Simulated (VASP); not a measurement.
These are PBE GGA with D3 dispersion (Becke-Johnson damping), VASP's PBE PAW potentials (set 64) (plane waves; VASP) values and carry that method's errors.

A VASP calculation is set up with these files.

File POSCAR:
```
Yb
1
    0.0000000000     2.7400000000     2.7400000000
    2.7400000000     0.0000000000     2.7400000000
    2.7400000000     2.7400000000     0.0000000000
Yb
1
Direct
  0.0000000000   0.0000000000   0.0000000000
```

### KPOINTS
```
Automatic mesh
0
Gamma
10 10 10
0 0 0
```

**INCAR**
```
IBRION=2
ENCUT=520
LREAL=.FALSE.   ! projection in real space or not
LASPH=.TRUE.   ! aspherical one-centre terms
LWAVE=.FALSE.
ISMEAR=1   ! Methfessel-Paxton
PREC=Accurate
LMAXMIX=6
IVDW=12   ! D3, Becke-Johnson
SIGMA=0.1
ALGO=Normal   ! blocked Davidson
SYSTEM=Yb
ISIF=3   ! ions, shape and volume
GGA=PE
EDIFFG=-0.01   ! ionic stop
LCHARG=.FALSE.
NSW=60   ! most ionic steps
NELM=100   ! most electronic steps
EDIFF=1E-6
```

POTCAR, in this order: Yb_2 (PBE.64 set). Program: vasp_std.

Output of the run:

**OSZICAR**
```
       N       E                     dE             d eps       ncg     rms          rms(c)
DAV:   1     0.285792328586E+01    0.28579E+01   -0.44208E+03   792   0.856E+02
DAV:   2    -0.141442459495E+01   -0.42723E+01   -0.42705E+01   896   0.506E+01
DAV:   3    -0.144908458640E+01   -0.34660E-01   -0.34551E-01  1064   0.530E+00
DAV:   4    -0.144918558285E+01   -0.10100E-03   -0.10100E-03   984   0.230E-01
DAV:   5    -0.144918587732E+01   -0.29447E-06   -0.29460E-06  1096   0.962E-03    0.753E+00
DAV:   6    -0.145770111785E+01   -0.85152E-02   -0.11763E-03   928   0.323E-01    0.451E+00
DAV:   7    -0.146257863795E+01   -0.48775E-02   -0.25597E-03   968   0.502E-01    0.517E-02
DAV:   8    -0.146259257597E+01   -0.13938E-04   -0.60520E-05   880   0.765E-02    0.154E-02
DAV:   9    -0.146259555054E+01   -0.29746E-05   -0.64716E-06  1056   0.258E-02    0.353E-03
DAV:  10    -0.146259454491E+01    0.10056E-05   -0.24962E-06   784   0.125E-02    0.284E-03
DAV:  11    -0.146259460822E+01   -0.63316E-07   -0.79208E-08   416   0.259E-03
   1 F= -.17288728E+01 E0= -.17286712E+01  d E =-.172887E+01
       N       E                     dE             d eps       ncg     rms          rms(c)
DAV:   1    -0.155288589247E+01   -0.90291E-01   -0.16120E+00   752   0.106E+01    0.131E+00
DAV:   2    -0.149182230476E+01    0.61064E-01   -0.49988E-02   768   0.204E+00    0.759E-01
DAV:   3    -0.146353837671E+01    0.28284E-01   -0.69351E-02   840   0.217E+00    0.312E-01
DAV:   4    -0.146339559729E+01    0.14278E-03   -0.11582E-03   776   0.319E-01    0.100E-01
DAV:   5    -0.146336171158E+01    0.33886E-04   -0.10573E-04   952   0.742E-02    0.156E-02
DAV:   6    -0.146336273189E+01   -0.10203E-05   -0.15565E-06   832   0.121E-02    0.378E-03
DAV:   7    -0.146336296733E+01   -0.23544E-06   -0.20312E-07   400   0.385E-03
   2 F= -.17452302E+01 E0= -.17451241E+01  d E =-.163573E-01
       N       E                     dE             d eps       ncg     rms          rms(c)
DAV:   1    -0.151242837166E+01   -0.49066E-01   -0.10338E+00   752   0.857E+00    0.105E+00
DAV:   2    -0.147327969053E+01    0.39149E-01   -0.31954E-02   768   0.164E+00    0.610E-01
DAV:   3    -0.145524222168E+01    0.18037E-01   -0.44662E-02   848   0.174E+00    0.258E-01
DAV:   4    -0.145517904087E+01    0.63181E-04   -0.98779E-04   760   0.281E-01    0.454E-02
DAV:   5    -0.145513281561E+01    0.46225E-04   -0.12451E-04   904   0.905E-02    0.119E-02
DAV:   6    -0.145513339015E+01   -0.57455E-06   -0.22406E-06   824   0.149E-02
   3 F= -.17502010E+01 E0= -.17499973E+01  d E =-.213282E-01
       N       E                     dE             d eps       ncg     rms          rms(c)
DAV:   1    -0.145440294592E+01    0.72987E-03   -0.16638E-02   752   0.110E+00    0.131E-01
DAV:   2    -0.145378400294E+01    0.61894E-03   -0.50767E-04   768   0.209E-01    0.766E-02
DAV:   3    -0.145349687848E+01    0.28712E-03   -0.71562E-04   856   0.220E-01    0.328E-02
DAV:   4    -0.145349742393E+01   -0.54545E-06   -0.13736E-05   760   0.340E-02    0.848E-03
DAV:   5    -0.145349726365E+01    0.16027E-06   -0.14869E-06   904   0.950E-03
   4 F= -.17502785E+01 E0= -.17500552E+01  d E =-.214057E-01
```

**OUTCAR**
```
------------------------ aborting loop because EDIFF is reached ----------------------------------------
 Edisp (eV)   -0.29678
  FORCE on cell =-STRESS in cart. coord.  units (eV):
  Direction    XX          YY          ZZ          XY          YZ          ZX
  --------------------------------------------------------------------------------------
  Total      -0.00147    -0.00147    -0.00147     0.00000     0.00000    -0.00000
  in kB      -0.06384    -0.06384    -0.06384     0.00000     0.00000    -0.00000
  external pressure =       -0.06 kB  Pullay stress =        0.00 kB
  volume of cell :       36.99
      direct lattice vectors                 reciprocal lattice vectors
    -0.000000000  2.644559253  2.644559253    -0.189067422  0.189067422  0.189067422
     2.644559253 -0.000000000  2.644559253     0.189067422 -0.189067422  0.189067422
     2.644559253  2.644559253  0.000000000     0.189067422  0.189067422 -0.189067422
 POSITION                                       TOTAL-FORCE (eV/Angst)
 -----------------------------------------------------------------------------------
      5.28912      5.28912      5.28912        -0.000000     -0.000000      0.000000
 -----------------------------------------------------------------------------------
    total drift:                                0.000000     -0.000000      0.000000
  FREE ENERGIE OF THE ION-ELECTRON SYSTEM (eV)
  ---------------------------------------------------
  free  energy   TOTEN  =        -1.7502785198 eV

  energy  without entropy=       -1.7496084227  energy(sigma->0) =       -1.75005515

 reached required accuracy - stopping structural energy minimisation
```
(Selected blocks of OUTCAR.)

### CONTCAR
```
Yb
   1.00000000000000
    -0.0000000000000000    2.6445592529010544    2.6445592529010544
     2.6445592529010544   -0.0000000000000000    2.6445592529010544
     2.6445592529010544    2.6445592529010544    0.0000000000000000
  Yb
     1
Direct
     1.0000000000000000    1.0000000000000000    1.0000000000000000
```

The 4f electrons are frozen in the core of the lanthanide potential, so the 4f levels are missing from the bands. In divalent Yb this shell is full and carries no moment. Energy and stress use the plane-wave basis of the starting cell.

The crystal is elemental Yb in the fcc structure. This run relaxes it. Symmetry was kept, so distortions that lower it aren't found.
